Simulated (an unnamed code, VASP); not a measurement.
## HfTeS in two plane-wave programs

One calculation is typed for both programs; each brings its own data sets. How far apart do they land? The cell is taken from a series of runs on this material, whose earlier steps may have relaxed, scaled, displaced or heated it; both programs get it as it stands.

Program: the unnamed code. Level of theory: plane waves, with VASP 6.6.1 beside it; PBEsol. Results are calculated unless marked as measured.

### Step 1. The starting structure

The cell holds 3 atoms: 1 Hf, 1 S and 1 Te. Cell: a = 3.772 Å, b = 3.772 Å, c = 30.000 Å, α = 90.0°, β = 90.0°, γ = 120.0°. Vacuum lies along c.

### Step 2. The unnamed code: zone-centre phonons, PBEsol

The unnamed code runs on its PAW soft_1 files.

Second derivatives magnify differences that forces hide, and they need a tight electronic threshold.

Contents of input.yaml:

```yaml
crystal:
  lattice:
    - [3.7717415814, 0.0, 0.0]
    - [-1.8858707907, 3.266424026, 0.0]
    - [0.0, 0.0, 30.0]
  atoms:
    - { symbol: Hf, position: [0.0, 0.0, 0.3389635481] }
    - { symbol: S, position: [0.3333333333, 0.6666666667, 0.3816099224] }
    - { symbol: Te, position: [0.6666666667, 0.3333333333, 0.2760931961] }
  periodic: [true, true, false]
kpoints:
  mp_grid: { grid: [15, 15, 1] }
hamiltonian:
  xc: pbesol
  pseudopotentials: { kind: paw, paw: { folder: soft_1 }, xc_functional: pbe }
scf:
  occupations: { method: methfessel_paxton, width: 0.2 }
output:
  eigenvalues: true
phonons:
  method: dfpt
```

Started as:

```sh
$ dft run input.yaml --threads 8 --pin off --max-ram 16384MiB --backend cpu --events-out ev --progress --plain --runs-dir out
```

Numbers of over 12 decimals in the logs are rounded to 6 here.

Log:

```text
Engine: dft, aarch64-unknown-linux-gnu
Pseudopotentials: kind: paw
Pseudopotential: Hf, paw, valence charge 26, recommended cutoff 420 eV (normal), soft_1/Hf.paw
Pseudopotential: S, paw, valence charge 6, recommended cutoff 420 eV (normal), soft_1/S.paw
Pseudopotential: Te, paw, valence charge 16, recommended cutoff 420 eV (normal), soft_1/Te.paw
Functional definition: PBEsol
  exchange = pbesol_x
  correlation = pbesol_c
Crystal: 3 atoms, lattice volume = 369.603 Å³
Basis set: ecut = 420 eV, 7265 PW (Γ), exchange–correlation on 54×54×432 points (8 copies of the dense FFT grid, shifted against one another)
Bands: 29, of which v1, the nominal top of the filled ones, is band 24 counted from 1 (23 counted from 0)
Symmetry: 6 space group operations
k-points: 64 of 225 (irreducible under 2 space group operations, time reversal used)
Non-local potential: Hf, projectors of the file, l = 0: 3, l = 1: 2, l = 2: 2, l = 3: 3
Non-local potential: S, projectors of the file, l = 0: 2, l = 1: 2, l = 2: 1
Non-local potential: Te, projectors of the file, l = 0: 2, l = 1: 2, l = 2: 2, l = 3: 1
PAW form: soft (Blöchl's): semilocal exchange-correlation on the pseudo side does not see the compensation charge
PAW frozen core: Hf, regenerated for the run's functional, and the local potential with it (the file was generated under x = pbe(κ = 0.804, μ = 0.219515), c = pbe(β = 0.066725))
PAW frozen core: S, regenerated for the run's functional, and the local potential with it (the file was generated under x = pbe(κ = 0.804, μ = 0.219515), c = pbe(β = 0.066725))
PAW frozen core: Te, regenerated for the run's functional, and the local potential with it (the file was generated under x = pbe(κ = 0.804, μ = 0.219515), c = pbe(β = 0.066725))
PAW one-centre angular grid: Hf, 590 points (default); XC on 64 Gauss nodes
PAW one-centre angular grid: S, 110 points (default); XC on 64 Gauss nodes
PAW one-centre angular grid: Te, 590 points (default); XC on 64 Gauss nodes
Initial density: superposition of atomic densities (neutral atoms: chi_scale 0, normalization atom)
Initial wavefunctions: pseudopotential atomic-orbital guess
Functional: x = pbesol(κ = 0.804, μ = 0.123457), c = pbesol(β = 0.046)
SCF iter   1: F=—  HF=-23389.339998 eV  |F-HF|=—  |Δ(HF+E_count)|=         —  Δρ=1.78e-2  dr2=1.82e0  ethr=3.10e-3  ⟨swp⟩=12.8  Hψ=12415  notcnv=0
preconditioner: auto → LDOS  [insulator: Δε(μ)=0.199 eV  Ē_g=11.342 eV  σ=0.200 eV  W_gap=0.74  n_scr=36 (ndim 8)  ℏωp=10.6 eV  f_vac=0.762  D(μ)=0.21/eV (n_scr^D=2)  ε∞_Penn≈1.9  β→1.0]
SCF iter   2: F=—  HF=-23389.643669 eV  |F-HF|=—  |Δ(HF+E_count)|=   3.04e-1  S|Δr|=    0.00e0  Δρ=2.05e-2  dr2=2.77e0  ethr=3.10e-3  ⟨swp⟩=4.5  Hψ=5794  notcnv=0  defer=10
SCF iter   3: F=—  HF=-23388.804733 eV  |F-HF|=—  |Δ(HF+E_count)|=   8.39e-1  S|Δr|=    0.00e0  Δρ=2.34e-3  dr2=3.63e-2  ethr=3.10e-3  ⟨swp⟩=4.1  Hψ=4577  notcnv=0  defer=10
SCF iter   4: F=—  HF=-23388.809849 eV  |F-HF|=—  |Δ(HF+E_count)|=   5.12e-3  S|Δr|=    0.00e0  Δρ=1.69e-3  dr2=5.88e-2  ethr=7.55e-5  ⟨swp⟩=3.5  Hψ=5029  notcnv=0  defer=6
SCF iter   5: F=—  HF=-23388.801665 eV  |F-HF|=—  |Δ(HF+E_count)|=   8.18e-3  S|Δr|=    0.00e0  Δρ=4.38e-4  dr2=5.02e-3  ethr=7.55e-5  ⟨swp⟩=3.6  Hψ=3841  notcnv=0  defer=6
SCF iter   6: F=—  HF=-23388.801016 eV  |F-HF|=—  |Δ(HF+E_count)|=   6.50e-4  S|Δr|=    0.00e0  Δρ=1.23e-4  dr2=4.06e-5  ethr=1.05e-5  ⟨swp⟩=3.0  Hψ=3219  notcnv=0  defer=6
SCF iter   7: F=—  HF=-23388.801065 eV  |F-HF|=—  |Δ(HF+E_count)|=   4.96e-5  S|Δr|=    0.00e0  Δρ=4.85e-5  dr2=1.01e-5  ethr=8.46e-8  ⟨swp⟩=3.8  Hψ=4537  notcnv=0  defer=6
SCF iter   8: F=—  HF=-23388.801060 eV  |F-HF|=—  |Δ(HF+E_count)|=   5.29e-6  S|Δr|=    0.00e0  Δρ=1.69e-5  dr2=6.96e-7  ethr=2.11e-8  ⟨swp⟩=3.2  Hψ=3455  notcnv=0  defer=6
SCF iter   9: F=—  HF=-23388.801142 eV  |F-HF|=—  |Δ(HF+E_count)|=   8.23e-5  S|Δr|=    0.00e0  Δρ=6.02e-6  dr2=1.19e-7  ethr=1.45e-9  ⟨swp⟩=3.0  Hψ=4244  notcnv=0  defer=6
SCF iter  10: F=—  HF=-23388.801142 eV  |F-HF|=—  |Δ(HF+E_count)|=   2.94e-8  S|Δr|=    0.00e0  Δρ=1.33e-6  dr2=9.56e-9  ethr=2.48e-10  ⟨swp⟩=2.7  Hψ=3835  notcnv=0  defer=6
SCF iter  11: F=—  HF=-23388.801142 eV  |F-HF|=—  |Δ(HF+E_count)|=   3.77e-8  S|Δr|=    0.00e0  Δρ=4.00e-7  dr2=8.75e-10  ethr=1.99e-11  ⟨swp⟩=3.5  Hψ=3805  notcnv=0  defer=6
SCF iter  12: F=—  HF=-23388.801142 eV  |F-HF|=—  |Δ(HF+E_count)|=   6.86e-9  S|Δr|=    0.00e0  Δρ=1.55e-7  dr2=8.18e-11  ethr=1.82e-12  ⟨swp⟩=3.5  Hψ=4354  notcnv=0  defer=6
SCF iter  13: F=—  HF=-23388.801142 eV  |F-HF|=—  |Δ(HF+E_count)|=   1.24e-9  S|Δr|=    0.00e0  Δρ=3.67e-8  dr2=1.28e-11  ethr=1.00e-12  ⟨swp⟩=15.4  Hψ=15207  notcnv=0
SCF iter  14: F=—  HF=-23388.801142 eV  |F-HF|=—  |Δ(HF+E_count)|=  2.98e-10  S|Δr|=    0.00e0  Δρ=2.06e-8  dr2=1.01e-11  ethr=1.00e-12  ⟨swp⟩=9.0  Hψ=10349  notcnv=0
SCF iter  15: F=-23388.801142 eV  HF=-23388.801142 eV  |F-HF|=6.91e-11  |Δ(HF+E_count)|=  1.09e-10  S|Δr|=    0.00e0  Δρ=7.34e-9  dr2=8.87e-13  ethr=1.00e-12  ⟨swp⟩=7.9  Hψ=9234  notcnv=0
SCF 1 converged in 15 iterations: F = -23388.801142 eV  dr2 = 8.87e-13
  greatest PAW one-centre occupation: 0.998 electrons in one spin orbital (limit 2), on the Hf atom at site 0 (counted from 0), in its partial waves of l = 3
DFPT response loops at Γ: preconditioner auto → none (partly filled bands, converged f_vac=0.770); β = 0.50; Broyden in place of MSR1
SCF converged after 15 iterations
Stability not checked: this state was not tested for a lower state beside it, because cold or Methfessel-Paxton smearing, or corrected tetrahedra, fill the levels in a way that the test cannot read (fill_not_monotonic; see scf.lower_state_search)
Free energy (F): -23388.801142 eV
Harris-Foulkes:  -23388.801142 eV  (|F-HF|=6.91e-11)
Internal energy: -23388.802346 eV  (E = F + TS)
E sigma→0 (E₀):  -23388.801443 eV
Entropy (-TS):   0.001203 eV (0.401 meV/atom)
Fermi energy:    -4.716623 eV
--- Per-component energies (eV) ---
  E_band       = -1175.526793
  E_kinetic    = 684.495395
  E_local      = -112801.181787  (includes V_loc(G=0)·N_el)
  E_nonlocal   = 170.612447
  E_hartree    = 55838.807989
  E_xc         = -473.162245
  E_vxc        = -437.843943  (∫ρ·V_xc dr)
  E_paw        = -12763.146599  (= ΣΔE_a)
  E_vpaw       = -469.225150  (= ΣTr[D̂ρ^β])
  E_aug_tail   = 0.000176  (compensation charges beyond the density's cutoff)
  E_ewald      = 45953.084462
  E_core_change = 1.687817  (= ΣΔE_core)
  E_smearing   = 0.001203  (= −TS)
  E_closure    = -0.000000  (closes the sum)
  Σ components = -23388.801142   (vs F -23388.801142, Δ=0.00e0)
--- Band table (eV; the first three rows and the last of 64) ---
  k-point 0: bands = [... 20 lower, -8.5252, -6.8341, -4.5201, -4.5201, -3.9873, -3.9873, -3.2473, -1.3974, ... 1 higher]
  k-point 1: bands = [... 20 lower, -8.5084, -6.7321, -5.0814, -4.8019, -3.8869, -3.6878, -3.0694, -1.2696, ... 1 higher]
  k-point 2: bands = [... 20 lower, -8.4649, -6.5803, -5.9564, -5.1928, -3.9758, -3.2571, -2.8212, -1.2923, ... 1 higher]
  k-point 63: bands = [... 20 lower, -8.6189, -8.0479, -7.1483, -6.7412, -3.8506, -2.8964, -2.1849, -1.0699, ... 1 higher]
--- Phonons (Γ-DFPT): 6 representative perturbations + reference, on 64 of 225 k-points (Σ response iterations 31) ---
  k mesh reduced under 2 symmetry operations, with k and −k counted as one. Each operation leaves every solved perturbation unchanged. A smaller set is not used because it would not reduce the number of displacements times k-points to solve
  ASR residual: 2.288e-5 → 0.000e0 eV/Å²; symmetrization residual: 1.339e-5 eV/Å²
  ASR residual per site (eV/Å²): 1.63e-5 2.29e-5 1.98e-5
  Γ frequencies (cm⁻¹): 0.00 0.00 0.00 91.64 91.64 177.32 228.05 228.05 285.33
  non-analytic LO–TO correction: not included (Born effective charges unavailable; polar crystals: no LO–TO splitting at Γ)
```

Run time: 1.8 min. Hardware: 8 threads of Arm Neoverse V1, shared host; peak memory 2.6 GiB.

(Part 1 of 2 ends here.)

[Lines on the potential files, build, host, timing and source positions are cut from VASP's logs without a mark.]

[Logs are printed without paths, hosts, clocks, repeated set-up lines and the standing remarks that a program may print on its own settings, such as how far it seeks lower states.]

[Hosts, paths, dates, database ids (printed as entryN), source tags and the programs' standing remarks are cut or masked in the printed files.]

[VASP runs that did not converge can be left out without a line of their own.]
